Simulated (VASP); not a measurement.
These are PBEsol GGA, VASP's PBE PAW potentials (set 64) (plane waves; VASP) values and carry that method's errors.

VASP input:

**INCAR**
```
ALGO = Normal
EDIFF = 1E-7
ENCUT = 520
GGA = PS
ICHARG = 11
ISMEAR = 0
LASPH = .TRUE.
LCHARG = .FALSE.
LMAXMIX = 4
LORBIT = 11
LREAL = .FALSE.
LWAVE = .FALSE.
NELM = 100
PREC = Accurate
SIGMA = 0.05
SYSTEM = GeF4
```

File KPOINTS:
```
k-points along high-symmetry lines
15
Line-mode
Reciprocal
  0.000000   0.000000   0.000000 ! GAMMA
  0.500000  -0.500000   0.500000 ! H

  0.500000  -0.500000   0.500000 ! H
  0.000000   0.000000   0.500000 ! N

  0.000000   0.000000   0.500000 ! N
  0.000000   0.000000   0.000000 ! GAMMA

  0.000000   0.000000   0.000000 ! GAMMA
  0.250000   0.250000   0.250000 ! P

  0.250000   0.250000   0.250000 ! P
  0.500000  -0.500000   0.500000 ! H

  0.250000   0.250000   0.250000 ! P
  0.000000   0.000000   0.500000 ! N
```

File POSCAR:
```
GeF4
4.712210
 -0.5773503045   0.5773503045   0.5773503045
  0.5773503045  -0.5773503045   0.5773503045
  0.5773503045   0.5773503045  -0.5773503045
Ge F
1 4
Cart
  0.0000000000   0.0000000000   0.0000000000
  0.3686478600  -0.3686478600   0.3686478600
  0.2087024445   0.2087024445   0.2087024445
 -0.3686478600   0.3686478600   0.3686478600
  0.3686478600   0.3686478600  -0.3686478600
```

POTCAR, in this order: Ge_d F (PBE.64 set). Program: vasp_std. Read from the step before: CHGCAR.

The resulting files:

### OUTCAR
```
 ion  position               nearest neighbor table
   1  0.000  0.000  0.000-   2 1.70   3 1.70   4 1.70   5 1.70
   2  0.000  0.639  0.000-   1 1.70
   3  0.361  0.361  0.361-   1 1.70
   4  0.639  0.000  0.000-   1 1.70
   5  0.000  0.000  0.639-   1 1.70
  LATTYP: Found a body centered cubic cell.
 ALAT       =     5.4411917568
 Subroutine PRICEL returns:
 Original cell was already a primitive cell.
 Subroutine GETGRP returns: Found 24 space group operations
The static configuration has the point symmetry T_d .
The dynamic configuration has the point symmetry T_d .
 Subroutine INISYM returns: Found 24 space group operations
   k-points           NKPTS =     90   k-points in BZ     NKDIM =     90   number of bands    NBANDS=     25
   number of dos      NEDOS =    301   number of ions     NIONS =      5
   total plane-waves  NPLWV =  46656
   dimension x,y,z NGX =    36 NGY =   36 NGZ =   36
   dimension x,y,z NGXF=    72 NGYF=   72 NGZF=   72
   ions per type =               1   4
   PREC   = accura    normal or accurate (medium, high low for compatibility)
   ISTART =      0    job   : 0-new  1-cont  2-samecut
   ICHARG =     11    charge: 1-file 2-atom 10-const
   ISPIN  =      1    spin polarized calculation?
   LNONCOLLINEAR =      F non collinear calculations
   LSORBIT =      F    spin-orbit coupling
   INIWAV =      1    electr: 0-lowe 1-rand  2-diag
   ENCUT  =  520.0 eV  38.22 Ry    6.18 a.u.   8.76  8.76  8.76*2*pi/ulx,y,z
   NELM   =    100;   NELMIN=  2; NELMDL= -5     # of ELM steps
   EDIFF  = 0.1E-06   stopping-criterion for ELM
   LREAL  =      F    real-space projection
   NLSPLINE    = F    spline interpolate recip. space projectors
   LMAXMIX     =    4 max onsite mixed and CHGCAR
   VOSKOWN=      0    Vosko Wilk Nusair interpolation
   EDIFFG = 0.1E-05   stopping-criterion for IOM
   NSW    =      0    number of steps for IOM
   NBLOCK =      1;   KBLOCK =      1    inner block; outer block
   IBRION =     -1    ionic relax: 0-MD 1-quasi-New 2-CG
   NFREE  =      0    steps in history (QN), initial steepest desc. (CG)
   ISIF   =      2    stress and relaxation
   ISYM   =      2    0-nonsym 1-usesym 2-fastsym
   TEIN   =    0.0    initial temperature
   TEBEG  =    0.0;   TEEND  =   0.0 temperature during run
   SMASS  =  -3.00    Nose mass-parameter (am)
   PSTRESS=    0.0 pullay stress
   NELECT =      42.0000    total number of electrons
   EFERMI =   0.00;   METHOD = LEGACY
   ISMEAR =     0;   SIGMA  =   0.05  broadening in eV -4-tet -1-fermi 0-gaus
   IALGO  =     38    algorithm
   LDIAG  =      T    sub-space diagonalisation (order eigenvalues)
   IMIX   =      4    mixing-type and parameters
     AMIX     =   0.40;   BMIX     =  1.00
     AMIX_MAG =   1.60;   BMIX_MAG =  1.00
     AMIN     =   0.10
   GGA     = PS    functional components
   VOSKOWN =     0    Vosko Wilk Nusair interpolation
   LHFCALC =     F    Hartree Fock is set to
   LHFONE  =     F    Hartree Fock one center treatment
   AEXX    =    0.0000 exact exchange contribution
   IVDW    =     0    specifies the selected vdW correction
   LEPSILON=     F    determine dielectric tensor
   LRPA    =     F    only Hartree local field effects (RPA)
  energy-cutoff  :      520.00
  volume of cell :       80.55
      direct lattice vectors                 reciprocal lattice vectors
    -2.720595878  2.720595878  2.720595878     0.000000000  0.183783267  0.183783267
     2.720595878 -2.720595878  2.720595878     0.183783267  0.000000000  0.183783267
     2.720595878  2.720595878 -2.720595878     0.183783267  0.183783267  0.000000000
 k-point     1 :   0.0000 0.0000 0.0000  plane waves:    2171
 k-point     2 :   0.0357-0.0357 0.0357  plane waves:    2159
 k-point     3 :   0.0714-0.0714 0.0714  plane waves:    2174
 k-point     4 :   0.1071-0.1071 0.1071  plane waves:    2170
 k-point     5 :   0.1429-0.1429 0.1429  plane waves:    2154
 k-point     6 :   0.1786-0.1786 0.1786  plane waves:    2154
 k-point     7 :   0.2143-0.2143 0.2143  plane waves:    2154
...
```

### OSZICAR
```
       N       E                     dE             d eps       ncg     rms          rms(c)
DAV:   1     0.468947293003E+03    0.46895E+03   -0.23021E+04  5554   0.321E+03
DAV:   2     0.329411704965E+02   -0.43601E+03   -0.42527E+03  5456   0.838E+02
DAV:   3    -0.216246202920E+02   -0.54566E+02   -0.54238E+02  4904   0.189E+02
DAV:   4    -0.243002075135E+02   -0.26756E+01   -0.26715E+01  5707   0.480E+01
DAV:   5    -0.243603740022E+02   -0.60166E-01   -0.60143E-01  5296   0.669E+00
DAV:   6    -0.243623512097E+02   -0.19772E-02   -0.19770E-02  6148   0.117E+00
DAV:   7    -0.243624012986E+02   -0.50089E-04   -0.50088E-04  5633   0.148E-01
DAV:   8    -0.243624022682E+02   -0.96958E-06   -0.96950E-06  6243   0.205E-02
DAV:   9    -0.243624022929E+02   -0.24729E-07   -0.24760E-07  4966   0.289E-03
   1 F= -.24362402E+02 E0= -.24362402E+02  d E =-.225422E-10
```

File OUTCAR:
```
 val. band max:       -4.2581904792   @ k =   0.5000  -0.5000   0.5000

 cond. band min:       1.1287597574   @ k =   0.0000   0.0000   0.0000



 k-point     1 :       0.0000    0.0000    0.0000
  band No.  band energies     occupation
      1     -26.7668      2.00000
      2     -26.7668      2.00000
      3     -26.7668      2.00000
      4     -25.9575      2.00000
      5     -25.9575      2.00000
      6     -25.2878      2.00000
      7     -23.4289      2.00000
      8     -23.4289      2.00000
      9     -23.4289      2.00000
     10      -9.4998      2.00000
     11      -7.5794      2.00000
     12      -7.5794      2.00000
     13      -7.5794      2.00000
     14      -5.0460      2.00000
     15      -5.0460      2.00000
     16      -5.0460      2.00000
     17      -4.7055      2.00000
     18      -4.7055      2.00000
     19      -4.6469      2.00000
     20      -4.6469      2.00000
     21      -4.6468      2.00000
     22       1.1288      0.00000
     23       7.6054      0.00000
     24       8.5258      0.00000
     25       8.5258      0.00000

 k-point     2 :       0.0357   -0.0357    0.0357
  band No.  band energies     occupation
      1     -26.7667      2.00000
      2     -26.7667      2.00000
      3     -26.7667      2.00000
      4     -25.9576      2.00000
      5     -25.9575      2.00000
      6     -25.2834      2.00000
      7     -23.4309      2.00000
      8     -23.4309      2.00000
      9     -23.4306      2.00000
     10      -9.5164      2.00000
     11      -7.5703      2.00000
     12      -7.5703      2.00000
     13      -7.5596      2.00000
     14      -5.0687      2.00000
     15      -5.0387      2.00000
     16      -5.0387      2.00000
     17      -4.7328      2.00000
     18      -4.6874      2.00000
     19      -4.6495      2.00000
     20      -4.6495      2.00000
     21      -4.6475      2.00000
     22       1.1623      0.00000
     23       7.5921      0.00000
     24       8.4941      0.00000
...
```

The density is held fixed in this step, so its total energy and stress have no physical meaning.

The structure comes from a computed database's GeF4 entry (I-43m); how it stands against other phases isn't given here. It was relaxed first, which changed the volume by +7 %.
